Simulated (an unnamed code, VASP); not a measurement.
# GaAsI2 (honeycomb GaAs sheet capped with I on both sides): VASP beside the unnamed code, part 2 of 2

Wanted: the spread between two codes on one cell, functional and k mesh. Of the first pair: The structure shown is the end of the unnamed-code relaxation below.

VASP 6.6.1 and the unnamed code.

So far: Starting point; the unnamed code: relaxation, PBE; VASP: single point, PBE, cell relaxed in part, pair 1.

## 3. VASP: single point, PBE, cell relaxed in part, pair 1 (continued)

Level of this step: VASP Kohn-Sham DFT of a periodic cell, PBE, VASP PAW PBE potentials, recommended; plane waves and PAW (Ga_d, As, I) (VASP).

Numbers of over 12 decimals in the logs are rounded to 6 here.

OUTCAR, selected parts (step 3):

```text
 ion  position               nearest neighbor table
   1  0.333  0.667  0.520-   3 2.53   2 2.58   2 2.58   2 2.58
   2  0.667  0.333  0.481-   4 2.57   1 2.58   1 2.58   1 2.58
   3  0.333  0.667  0.654-   1 2.53
   4  0.667  0.333  0.345-   2 2.57

----------------------------------------------------------------------------------------

  volume of cell :     298.7591

  direct lattice vectors                    reciprocal lattice vectors
     4.284813262 -0.000000291  0.000000000     0.233382409  0.134743375  0.000000000
    -2.142406379  3.710757281  0.000000000     0.000000018  0.269486782  0.000000000
     0.000000000  0.000000000 18.790000000     0.000000000  0.000000000  0.053219798

 Following reciprocal coordinates:
            Coordinates               Weight
  0.000000  0.000000  0.000000      1.000000
  0.142857  0.000000  0.000000      6.000000
  0.285714  0.000000  0.000000      6.000000
  0.428571  0.000000  0.000000      6.000000
  0.142857  0.142857  0.000000      6.000000
  0.285714  0.142857  0.000000     12.000000
  0.428571  0.142857  0.000000      6.000000
  0.285714  0.285714  0.000000      6.000000
   k-points           NKPTS =      8   k-points in BZ     NKDIM =      8   number of bands    NBANDS=     24
   number of dos      NEDOS =    301   number of ions     NIONS =      4
   total plane-waves  NPLWV = 143360
   dimension x,y,z NGX =    32 NGY =   32 NGZ =  140
   dimension x,y,z NGXF=    64 NGYF=   64 NGZF=  280
   ions per type =               1   1   2
   NGX,Y,Z   is equivalent  to a cutoff of  12.42, 12.42, 12.39 a.u.
   NGXF,Y,Z  is equivalent  to a cutoff of  24.83, 24.83, 24.77 a.u.
 SYSTEM =  unknown system
   PREC   = accura    normal or accurate (medium, high low for compatibility)
   ISTART =      0    job   : 0-new  1-cont  2-samecut
   ICHARG =      2    charge: 1-file 2-atom 10-const
   ISPIN  =      1    spin polarized calculation?
[...]
ext. energy  EPLUGINS =         0.00000000
  ---------------------------------------------------
  free energy    TOTEN  =       -11.57147585 eV

  energy without entropy =      -11.56596836  energy(sigma->0) =      -11.56872211

 E-fermi :  -1.4990

 val. band max:       -1.5383317158   @ k =   0.0000   0.0000   0.0000
 cond. band min:      -0.6091264926   @ k =   0.1429   0.0000   0.0000
 fundamental gap:      0.9292052232
 Fermi energy:        -1.4989586771

 k-point     1 :       0.0000    0.0000    0.0000
  band No.  band energies     occupation
      1     -16.5502      2.00000
      2     -16.4755      2.00000
      3     -16.4755      2.00000
      4     -16.4288      2.00000
      5     -16.4288      2.00000
      6     -14.7415      2.00000
      7     -13.6196      2.00000
      8     -12.3578      2.00000
      9      -6.6767      2.00000
     10      -4.3362      2.00000
     11      -3.3419      2.00000
     12      -3.3419      2.00000
     13      -2.1015      1.99999
     14      -2.1015      1.99999
     15      -1.8043      1.99555
     16      -1.5383      1.37457
     17      -1.5383      1.37457
     18      -0.0823      0.00000
     19       2.2834      0.00000
     20       2.2834      0.00000
     21       2.8004      0.00000
     22       3.1309      0.00000
     23       3.8227      0.00000
     24       4.2050      0.00000

 k-point     2 :       0.1429    0.0000    0.0000
  band No.  band energies     occupation
      1     -16.5477      2.00000
      2     -16.4824      2.00000
      3     -16.4722      2.00000
      4     -16.4304      2.00000
      5     -16.4288      2.00000
      6     -14.6667      2.00000
      7     -13.5578      2.00000
      8     -12.2678      2.00000
      9      -6.7333      2.00000
     10      -4.6683      2.00000
     11      -3.9762      2.00000
     12      -3.5423      2.00000
     13      -2.5935      2.00000
     14      -2.2524      2.00000
     15      -2.2156      2.00000
     16      -1.6359      1.87863
     17      -0.6091      0.00000
     18       0.0911      0.00000
     19       2.0712      0.00000
     20       2.8035      0.00000
     21       2.9707      0.00000
     22       3.5205      0.00000
     23       4.0271      0.00000
     24       4.5162      0.00000

 k-point     3 :       0.2857    0.0000    0.0000
  band No.  band energies     occupation
      1     -16.5425      2.00000
      2     -16.4973      2.00000
      3     -16.4650      2.00000
      4     -16.4337      2.00000
      5     -16.4286      2.00000
      6     -14.4925      2.00000
      7     -13.4103      2.00000
      8     -12.0306      2.00000
      9      -7.1727      2.00000
     10      -5.3406      2.00000
     11      -4.2501      2.00000
     12      -3.9276      2.00000
     13      -3.2978      2.00000
     14      -3.0520      2.00000
     15      -2.4389      2.00000
     16      -1.8381      1.99774
     17      -0.2451      0.00000
     18       0.3259      0.00000
     19       2.3360      0.00000
     20       3.5958      0.00000
     21       3.8833      0.00000
     22       4.0345      0.00000
     23       4.3145      0.00000
     24       4.7340      0.00000

------------------------ aborting loop because EDIFF is reached ----------------------------------------

  FORCE on cell =-STRESS in cart. coord.  units (eV):
  Direction    XX          YY          ZZ          XY          YZ          ZX
  --------------------------------------------------------------------------------------
  augment    45.40765    45.40776    51.98539     0.00009    -0.00000     0.00000
  -------------------------------------------------------------------------------------
  Total        0.0111769      0.0111769      0.0632982      0.0000000      0.0000000     -0.0000000
  in kB        0.0599390      0.0599390      0.3394539      0.0000000      0.0000000     -0.0000000
  external PRESSURE =       0.1531107 kB  Pullay stress =       0.0000000 kB

 VOLUME and BASIS-vectors are now :
 -----------------------------------------------------------------------------
  energy-cutoff  :      520.00
  volume of cell :      298.76
      direct lattice vectors                 reciprocal lattice vectors
     4.284813262 -0.000000291  0.000000000     0.233382409  0.134743375  0.000000000
    -2.142406379  3.710757281  0.000000000     0.000000018  0.269486782  0.000000000
     0.000000000  0.000000000 18.790000000     0.000000000  0.000000000  0.053219798

 POSITION                                       TOTAL-FORCE (eV/Angst)
 -----------------------------------------------------------------------------------
      0.00000      2.47384      9.76157         0.000000     -0.000000      0.000096
      2.14241      1.23692      9.04689        -0.000000      0.000000      0.009554
      0.00000      2.47384     12.29504         0.000000      0.000000      0.007615
      2.14241      1.23692      6.47650        -0.000000      0.000000     -0.017265
 -----------------------------------------------------------------------------------
    total drift:                                0.000001     -0.000002     -0.000106

  FREE ENERGIE OF THE ION-ELECTRON SYSTEM (eV)
  ---------------------------------------------------
  free  energy   TOTEN  =       -11.5714758511 eV

  energy  without entropy=      -11.5659683596  energy(sigma->0) =      -11.56872211

[... 5 further parts left out ...]
```

## 4. Side by side

Known differences besides the potentials themselves: the data sets hold 62 valence electrons in the unnamed code (on its PAW soft_1 files) and 32 in VASP; the cutoff is 420 eV in the unnamed code and 520 eV in VASP; the unnamed code's pressure holds a Pulay correction, VASP's none. Total energies have different zeros and are not compared.

Compared:

| quantity | unnamed code | VASP | difference |
| --- | --- | --- | --- |
| pressure (GPa) | 0.00 | 0.02 | -0.02 |

The largest component of a force difference here is 15 meV/Å. Where the cell holds vacuum, a pressure given here is an average over it and none of the material.

## 5. The unnamed code: relaxation, PBE

The two programs are compared at the cell with which this relaxation starts, whose forces are those of its first step.

The structure compared here is the start of the unnamed-code relaxation; VASP solves that cell, so the two are compared at the walk's first step.

This is the run of step 2 again, met here at its other cell.

## 6. VASP: single point, PBE, start cell, pair 2

The same cell, functional, mesh and smearing now go to VASP, with its own data sets.

File INCAR:

```
ALGO     = Normal         # electronic algorithm
EDIFF    = 1E-7           # SCF threshold, eV
ENCUT    = 520            # plane-wave cutoff, eV
GGA      = PE             # functional
ISIF     = 2              # what is computed and relaxed
ISMEAR   = -1             # smearing method
LASPH    = True           # aspherical terms in the spheres
LCHARG   = False          # write CHGCAR
LREAL    = False          # projectors in reciprocal space
LWAVE    = False          # write WAVECAR
NBANDS   = 24             # bands
NELM     = 80             # most SCF steps
PREC     = Accurate       # precision mode
SIGMA    = 0.05           # smearing width, eV
```

File POSCAR:

```
GaAsI2
1.0
    4.2943765257     -0.0000002920      0.0000000000
   -2.1471880099      3.7190393107      0.0000000000
    0.0000000000      0.0000000000     18.7900000000
Ga As I
1 1 2
Direct
    0.3333333333      0.6666666667      0.5188777852
    0.6666666667      0.3333333333      0.4819237149
    0.3333333333      0.6666666667      0.6540981728
    0.6666666667      0.3333333333      0.3451003171
```

File KPOINTS:

```
k-points
0
Gamma
  7 7 1
```

Potentials, in the order of the species: Ga_d, As and I (PBE family, release 64).

On the command line:

```bash
$ mpirun -np 1 vasp_std > vasp.out
```

The program printed:

```text
[... set-up lines as in an earlier step ...]
 entering main loop
N       E                     dE             d eps       ncg     rms          rms(c)
DAV:   1     0.208424863150E+03    0.20842E+03   -0.12035E+04   384   0.110E+03
DAV:   2     0.130888104502E+02   -0.19534E+03   -0.18661E+03   504   0.230E+02
DAV:   3    -0.106573769589E+02   -0.23746E+02   -0.23427E+02   488   0.822E+01
DAV:   4    -0.117783562039E+02   -0.11210E+01   -0.11191E+01   584   0.196E+01
[...]
DAV:  23    -0.115704910000E+02   -0.25657E-06   -0.86931E-09   344   0.391E-04    0.107E-04
DAV:  24    -0.115704911121E+02   -0.11206E-06   -0.28195E-09   312   0.253E-04    0.141E-04
DAV:  25    -0.115704911786E+02   -0.66528E-07   -0.27130E-09   312   0.217E-04
   1 F= -.11570491E+02 E0= -.11567707E+02  d E =-.556854E-02
```

OUTCAR, selected parts (step 6):

```text
 POSITION                                       TOTAL-FORCE (eV/Angst)
 -----------------------------------------------------------------------------------
      0.00000      2.47936      9.74971         0.000000     -0.000000      0.108170
      2.14719      1.23968      9.05535        -0.000000      0.000000     -0.037246
      0.00000      2.47936     12.29050        -0.000000      0.000000     -0.035742
      2.14719      1.23968      6.48443        -0.000000     -0.000000     -0.035183
 -----------------------------------------------------------------------------------
    total drift:                                0.000001     -0.000001     -0.001016

  FREE ENERGIE OF THE ION-ELECTRON SYSTEM (eV)
  ---------------------------------------------------
  free  energy   TOTEN  =       -11.5704911786 eV

  energy  without entropy=      -11.5649226419  energy(sigma->0) =      -11.56770691

[... 1 further part left out ...]
[key lines of the parts left out:]
E-fermi :  -1.5323
```

## 7. Side by side

What differs besides the data sets and the points named for the pairs above, as far as they apply: the data sets hold 62 valence electrons in the unnamed code (on its PAW soft_1 files) and 32 in VASP. Total energies have different zeros and are not compared.

Forces (eV/Å; atoms numbered as in POSCAR):

| atom | unnamed code x, y, z | VASP x, y, z |
| --- | --- | --- |
| Ga1 | 0.000, 0.000, 0.105 | 0.000, 0.000, 0.108 |
| As2 | 0.000, 0.000, -0.044 | 0.000, 0.000, -0.037 |
| I3 | 0.000, 0.000, -0.042 | 0.000, 0.000, -0.036 |
| I4 | 0.000, 0.000, -0.020 | 0.000, 0.000, -0.035 |

The forces differ by 5.1 meV/Å r.m.s., which is 14.1 % of the r.m.s. force of 0.036 eV/Å (both taken over all components). Where the cell holds vacuum, a pressure given here is an average over it and none of the material.

## 8. Results

```yaml
difference_in_pressure_single_point_pbe_cell_relaxed_in_part_pair_1: -0.020 GPa
r_m_s_force_difference_single_point_pbe_start_cell_pair_2: 5.1 meV/Å
```

The r.m.s. force difference is 5.1 meV/Å (single point, PBE, start cell, pair 2), within the 12 meV/Å picked in this series as the mark of a large difference. The data sets hold unlike numbers of valence electrons (62 in the unnamed code and 32 in VASP), so part of the differences may come from the potentials. Such differences can come from data sets, numerical settings and the points named under the comparisons, not from the functional's error against experiment.

[Lines on the potential files, build, host, timing and source positions are cut from VASP's logs without a mark.]

[Logs are printed without paths, hosts, clocks, repeated set-up lines and the standing remarks that a program may print on its own settings, such as how far it seeks lower states.]

[Hosts, paths, dates, database ids (printed as entryN), source tags and the programs' standing remarks are cut or masked in the printed files.]

[VASP runs that did not converge can be left out without a line of their own.]
